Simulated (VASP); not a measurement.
All values below come from PBE GGA, VASP's PBE PAW potentials (set 64) (plane waves; VASP).

A VASP calculation is set up with these files.

File POSCAR:
```
MoSe2
1.0
  1.6598120893   0.9582930950   7.3986279414
 -1.6598120893   0.9582930950   7.3986279414
  0.0000000000  -1.9165861901   7.3986279414
Mo Se
1 2
direct
  0.6667600000   0.6667600000   0.6667600000
  0.4138470000   0.4138470000   0.4138470000
  0.2530630000   0.2530630000   0.2530630000
```

KPOINTS:
```
K-points
0
G
  9 9 9
0 0 0
```

INCAR:
```
ALGO = Fast
EDIFF = 1E-5
EDIFFG = -0.03
ENCUT = 400
GGA = PE
IBRION = 2
ISIF = 2
ISMEAR = 0
LASPH = .TRUE.
LCHARG = .FALSE.
LMAXMIX = 4
LREAL = .FALSE.
LWAVE = .FALSE.
NELM = 100
NELMIN = 4
NSW = 20
PREC = Normal
SIGMA = 0.05
SYSTEM = MoSe2
```

POTCAR, in this order: Mo Se (PBE.64 set). Program: vasp_std.

Without a dispersion term in the relaxation, distances and binding between the weakly bound layers, chains or molecules are unreliable, and so is what depends on them.

Problem. Estimate the energy per atom (σ→0).

Solution. 
```yaml
energy per atom (σ→0): -6.660 eV/atom
```

### OSZICAR
```
...
       N       E                     dE             d eps       ncg     rms          rms(c)
DAV:   1    -0.199715618734E+02   -0.15745E-01   -0.24138E+00  2210   0.953E+00    0.101E+00
RMM:   2    -0.199781991662E+02   -0.66373E-02   -0.92514E-02  2210   0.222E+00    0.759E-01
RMM:   3    -0.199788949555E+02   -0.69579E-03   -0.10586E-02  2210   0.766E-01    0.398E-01
RMM:   4    -0.199790501085E+02   -0.15515E-03   -0.21276E-03  2215   0.367E-01    0.278E-01
RMM:   5    -0.199789122653E+02    0.13784E-03   -0.50579E-04  2211   0.172E-01    0.163E-02
RMM:   6    -0.199789189941E+02   -0.67288E-05   -0.93467E-05  2062   0.666E-02
   3 F= -.19978919E+02 E0= -.19978919E+02  d E =-.199036E+00
```

The structure comes from a computed database's MoSe2 entry (R3m); how it stands against other phases isn't given here. This run relaxes the ions in a fixed cell. Symmetry was kept, so distortions that lower it aren't found.
